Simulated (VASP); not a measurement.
Level of theory: PBE GGA, VASP's PBE PAW potentials (set 64) (plane waves; VASP).

A VASP calculation is set up with these files.

**KPOINTS**
```
K-points
0
gamma
6 6 6
0 0 0
```

INCAR:
```
SYSTEM = Ni3Al
PREC = Accurate
ENCUT = 240
EDIFF = 1E-03
NELM = 100
ALGO = Normal
LREAL = .FALSE.
LASPH = .TRUE.
ISMEAR = 1
SIGMA = 0.136
GGA = PE
LMAXMIX = 4
LWAVE = .FALSE.
LCHARG = .FALSE.
ISIF = 3
IBRION = 2
NSW = 50
EDIFFG = -0.01
```

### POSCAR
```
Ni3Al
1
    3.5193060000     0.0000000000     0.0000000000
    0.0000000000     3.5193060000     0.0000000000
    0.0000000000     0.0000000000     3.5193060000
Al Ni
1 3
Direct
  0.0000000000   0.0000000000   0.0000000000
  0.0000000000   0.5000000000   0.5000000000
  0.5000000000   0.0000000000   0.5000000000
  0.5000000000   0.5000000000   0.0000000000
```

POTCAR, in this order: Al Ni (PBE.64 set). Program: vasp_std.

What VASP printed:

OSZICAR:
```
...
DAV:   2    -0.217242901931E+02   -0.77083E-02   -0.38056E-01   856   0.854E+00    0.153E+00
DAV:   3    -0.216915698669E+02    0.32720E-01   -0.13257E-01   852   0.509E+00    0.248E-01
DAV:   4    -0.216911497009E+02    0.42017E-03   -0.20714E-03   548   0.473E-01
  20 F= -.21691150E+02 E0= -.21687124E+02  d E =-.144476E-02
       N       E                     dE             d eps       ncg     rms          rms(c)
DAV:   1    -0.216931632478E+02   -0.15934E-02   -0.18559E-02   804   0.186E+00    0.402E-01
DAV:   2    -0.216939766507E+02   -0.81340E-03   -0.29682E-02   860   0.237E+00    0.423E-01
DAV:   3    -0.216913191793E+02    0.26575E-02   -0.10157E-02   792   0.142E+00    0.566E-02
DAV:   4    -0.216913009077E+02    0.18272E-04   -0.18538E-04   404   0.104E-01
  21 F= -.21691301E+02 E0= -.21687276E+02  d E =-.159597E-02
       N       E                     dE             d eps       ncg     rms          rms(c)
DAV:   1    -0.216946756978E+02   -0.33565E-02   -0.34063E-02   804   0.254E+00    0.558E-01
DAV:   2    -0.216963238214E+02   -0.16481E-02   -0.57015E-02   864   0.327E+00    0.589E-01
DAV:   3    -0.216911304901E+02    0.51933E-02   -0.19797E-02   848   0.198E+00    0.772E-02
DAV:   4    -0.216911135259E+02    0.16964E-04   -0.34546E-04   400   0.144E-01
  22 F= -.21691114E+02 E0= -.21687084E+02  d E =-.140859E-02
       N       E                     dE             d eps       ncg     rms          rms(c)
DAV:   1    -0.216917468177E+02   -0.61633E-03   -0.79086E-03   784   0.122E+00    0.278E-01
DAV:   2    -0.216921414905E+02   -0.39467E-03   -0.14139E-02   804   0.163E+00    0.295E-01
DAV:   3    -0.216908566563E+02    0.12848E-02   -0.49353E-03   724   0.986E-01    0.397E-02
DAV:   4    -0.216908527517E+02    0.39046E-05   -0.84927E-05   400   0.717E-02
  23 F= -.21690853E+02 E0= -.21686818E+02  d E =-.114781E-02
       N       E                     dE             d eps       ncg     rms          rms(c)
DAV:   1    -0.216910990537E+02   -0.24240E-03   -0.14981E-03   400   0.548E-01    0.104E-01
DAV:   2    -0.216911237194E+02   -0.24666E-04   -0.16601E-03   456   0.635E-01
  24 F= -.21691124E+02 E0= -.21687107E+02  d E =-.141878E-02
       N       E                     dE             d eps       ncg     rms          rms(c)
DAV:   1    -0.216909370612E+02    0.16199E-03   -0.36759E-05   400   0.876E-02    0.502E-02
DAV:   2    -0.216909438651E+02   -0.68040E-05   -0.46138E-04   400   0.310E-01
  25 F= -.21690944E+02 E0= -.21686900E+02  d E =-.123892E-02
       N       E                     dE             d eps       ncg     rms          rms(c)
DAV:   1    -0.217005454021E+02   -0.96083E-02   -0.87984E-02   804   0.404E+00    0.882E-01
DAV:   2    -0.217037855104E+02   -0.32401E-02   -0.14148E-01   864   0.519E+00    0.935E-01
DAV:   3    -0.216913939024E+02    0.12392E-01   -0.49277E-02   860   0.311E+00    0.142E-01
DAV:   4    -0.216912759995E+02    0.11790E-03   -0.73223E-04   400   0.263E-01
  26 F= -.21691276E+02 E0= -.21687247E+02  d E =-.332134E-03
       N       E                     dE             d eps       ncg     rms          rms(c)
DAV:   1    -0.216912994398E+02    0.94463E-04   -0.16997E-04   400   0.151E-01    0.314E-02
DAV:   2    -0.216913043343E+02   -0.48945E-05   -0.19751E-04   400   0.214E-01
  27 F= -.21691304E+02 E0= -.21687273E+02  d E =-.360469E-03
       N       E                     dE             d eps       ncg     rms          rms(c)
DAV:   1    -0.216912895483E+02    0.98915E-05   -0.73041E-06   400   0.314E-02    0.173E-02
DAV:   2    -0.216912902033E+02   -0.65508E-06   -0.47897E-05   400   0.978E-02
  28 F= -.21691290E+02 E0= -.21687267E+02  d E =-.346338E-03
       N       E                     dE             d eps       ncg     rms          rms(c)
DAV:   1    -0.216921550934E+02   -0.86555E-03   -0.79341E-03   780   0.121E+00    0.273E-01
DAV:   2    -0.216925268209E+02   -0.37173E-03   -0.13701E-02   788   0.161E+00    0.289E-01
DAV:   3    -0.216912948947E+02    0.12319E-02   -0.47307E-03   724   0.967E-01    0.382E-02
DAV:   4    -0.216912879082E+02    0.69866E-05   -0.82784E-05   400   0.704E-02
  29 F= -.21691288E+02 E0= -.21687260E+02  d E =0.229516E-05
       N       E                     dE             d eps       ncg     rms          rms(c)
DAV:   1    -0.216914013809E+02   -0.10649E-03   -0.12623E-03   400   0.501E-01    0.109E-01
DAV:   2    -0.216914247729E+02   -0.23392E-04   -0.17898E-03   456   0.653E-01
  30 F= -.21691425E+02 E0= -.21687380E+02  d E =-.134570E-03
       N       E                     dE             d eps       ncg     rms          rms(c)
DAV:   1    -0.216913841888E+02    0.17192E-04   -0.19181E-04   400   0.130E-01    0.915E-02
DAV:   2    -0.216914302007E+02   -0.46012E-04   -0.16642E-03   464   0.593E-01
  31 F= -.21691430E+02 E0= -.21687419E+02  d E =-.139997E-03
       N       E                     dE             d eps       ncg     rms          rms(c)
DAV:   1    -0.216913017501E+02    0.82439E-04   -0.71941E-05   400   0.134E-01    0.456E-02
DAV:   2    -0.216913055947E+02   -0.38446E-05   -0.34833E-04   400   0.271E-01
  32 F= -.21691306E+02 E0= -.21687268E+02  d E =-.153914E-04
       N       E                     dE             d eps       ncg     rms          rms(c)
DAV:   1    -0.216912812615E+02    0.20489E-04   -0.37340E-05   400   0.104E-01    0.143E-02
DAV:   2    -0.216912826387E+02   -0.13773E-05   -0.38395E-05   400   0.907E-02
  33 F= -.21691283E+02 E0= -.21687255E+02  d E =0.756461E-05
       N       E                     dE             d eps       ncg     rms          rms(c)
DAV:   1    -0.216912780835E+02    0.31780E-05   -0.32563E-06   400   0.314E-02    0.535E-03
DAV:   2    -0.216912780696E+02    0.13815E-07   -0.47876E-06   400   0.320E-02
  34 F= -.21691278E+02 E0= -.21687247E+02  d E =0.121337E-04
       N       E                     dE             d eps       ncg     rms          rms(c)
DAV:   1    -0.216914530643E+02   -0.17498E-03   -0.15054E-03   400   0.545E-01    0.114E-01
DAV:   2    -0.216914838756E+02   -0.30811E-04   -0.20098E-03   488   0.693E-01
  35 F= -.21691484E+02 E0= -.21687476E+02  d E =-.205806E-03
       N       E                     dE             d eps       ncg     rms          rms(c)
DAV:   1    -0.216913916214E+02    0.61443E-04   -0.21267E-04   400   0.143E-01    0.965E-02
DAV:   2    -0.216914384011E+02   -0.46780E-04   -0.18387E-03   472   0.620E-01
  36 F= -.21691438E+02 E0= -.21687395E+02  d E =-.160331E-03
       N       E                     dE             d eps       ncg     rms          rms(c)
DAV:   1    -0.216913192643E+02    0.72357E-04   -0.81687E-05   400   0.143E-01    0.478E-02
DAV:   2    -0.216913262972E+02   -0.70329E-05   -0.38785E-04   400   0.286E-01
  37 F= -.21691326E+02 E0= -.21687306E+02  d E =-.482276E-04
       N       E                     dE             d eps       ncg     rms          rms(c)
DAV:   1    -0.216912902676E+02    0.28997E-04   -0.50048E-05   400   0.120E-01    0.129E-02
DAV:   2    -0.216912907284E+02   -0.46077E-06   -0.32669E-05   400   0.827E-02
  38 F= -.21691291E+02 E0= -.21687259E+02  d E =-.126587E-04
       N       E                     dE             d eps       ncg     rms          rms(c)
DAV:   1    -0.216912889293E+02    0.13383E-05   -0.41458E-06   400   0.350E-02    0.385E-03
DAV:   2    -0.216912890758E+02   -0.14650E-06   -0.26567E-06   400   0.233E-02
  39 F= -.21691289E+02 E0= -.21687260E+02  d E =-.110062E-04
```

File OUTCAR:
```
------------------------ aborting loop because EDIFF is reached ----------------------------------------
  FORCE on cell =-STRESS in cart. coord.  units (eV):
  Direction    XX          YY          ZZ          XY          YZ          ZX
  --------------------------------------------------------------------------------------
  Total        0.0261597      0.0261597      0.0261597     -0.0000000     -0.0000000      0.0000000
  in kB        0.9867274      0.9867274      0.9867274     -0.0000000     -0.0000000      0.0000000
  external PRESSURE =       0.9867274 kB  Pullay stress =       0.0000000 kB
  volume of cell :       42.48
      direct lattice vectors                 reciprocal lattice vectors
     3.489114067  0.000000000 -0.000000000     0.286605706  0.000000000 -0.000000000
    -0.000000000  3.489114067  0.000000000    -0.000000000  0.286605706 -0.000000000
     0.000000000  0.000000000  3.489114067     0.000000000 -0.000000000  0.286605706
 POSITION                                       TOTAL-FORCE (eV/Angst)
 -----------------------------------------------------------------------------------
      0.00000      0.00000      0.00000        -0.000000     -0.000000      0.000000
      0.00000      1.74456      1.74456         0.000000      0.000000      0.000000
      1.74456      0.00000      1.74456         0.000000      0.000000      0.000000
      1.74456      1.74456      0.00000        -0.000000     -0.000000      0.000000
 -----------------------------------------------------------------------------------
    total drift:                                0.000000      0.000000      0.000000
  FREE ENERGIE OF THE ION-ELECTRON SYSTEM (eV)
  ---------------------------------------------------
  free  energy   TOTEN  =       -21.6912890758 eV

  energy  without entropy=      -21.6792028505  energy(sigma->0) =      -21.68726033

 reached required accuracy - stopping structural energy minimisation
```
(Selected blocks of OUTCAR.)

File CONTCAR:
```
Ni3Al
   1.00000000000000
     3.4891140665388947    0.0000000000000000   -0.0000000000000000
    -0.0000000000000000    3.4891140665388947    0.0000000000000000
     0.0000000000000000    0.0000000000000000    3.4891140665388947
  Al              Ni
     1     3
Direct
     0.0000000000000000    0.0000000000000000    0.0000000000000000
     0.0000000000000000    0.5000000000000000    0.5000000000000000
     0.5000000000000000    0.0000000000000000    0.5000000000000000
     0.5000000000000000    0.5000000000000000    0.0000000000000000
```

At this cut-off the stress carries a Pulay error, which pulls relaxed volumes low.  Energy and stress use the plane-wave basis of the starting cell. EDIFF = 1E-03 is too loose for the stress: over the last ten steps it swings between about -7 and +7 GPa at nearly the same volume, so the small final pressure is partly chance and doesn't show a well-converged cell.

The structure is a typed Ni3Al crystal. This run relaxes it. Symmetry was kept, so distortions that lower it aren't found. The k-mesh is coarse (spacing up to 0.30 per Å, 2π included), so the numbers may not be converged in it. The run is one of a series of settings (EDIFF = 1E-03, EDIFFG = -0.01, ENCUT = 240, IBRION = 2, ISIF = 3, ISPIN removed, the spin start removed, NSW = 50, KPOINTS 6×6×6 Γ-centred mesh against the base run), some of them coarse on purpose. The run is not spin-polarised, so no magnetic state was tried. The electron count is odd and the run is not spin-polarised, which forces a metal.
